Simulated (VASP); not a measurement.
Method: PBEsol GGA, VASP's PBE PAW potentials (set 64) (plane waves; VASP).

Input for VASP

### INCAR
```
SYSTEM = NbC
PREC = Accurate
ENCUT = 600
EDIFF = 1E-7
NELM = 100
ALGO = Normal
LREAL = .FALSE.
LASPH = .TRUE.
ISMEAR = 1
SIGMA = 0.1
GGA = PS
LMAXMIX = 4
LWAVE = .FALSE.
LCHARG = .FALSE.
ISIF = 2
IBRION = 2
NSW = 30
EDIFFG = -0.01
```

KPOINTS:
```
Automatic mesh
0
Gamma
14 14 14
0 0 0
```

**POSCAR**
```
NbC
1.0
  0.0000000000   2.2908018883   2.2908018883
  2.2908018883   0.0000000000   2.2908018883
  2.2908018883   2.2908018883   0.0000000000
Nb C
1 1
direct
  0.0000000000   0.0000000000   0.0000000000
  0.5000000000   0.5000000000   0.5000000000
```

POTCAR, in this order: Nb_sv C (PBE.64 set). Program: vasp_std.

**Question.** What will the output report for the number of irreducible k-points (NKPTS), number of bands (NBANDS), largest plane-wave count, number of space-group operations, FFT grid (NGX, NGY, NGZ)?

**Answer.** 
The number of irreducible k-points (NKPTS) is 104 and the number of bands (NBANDS) comes out as 12. The largest plane-wave count is 822. The number of space-group operations comes out as 48. The FFT grid (NGX, NGY, NGZ) comes out as 28 × 28 × 28.

The compound is NbC in the rock salt structure. This cell was strained or had an atom moved on purpose. The electron count is odd and the run is not spin-polarised, which forces a metal.
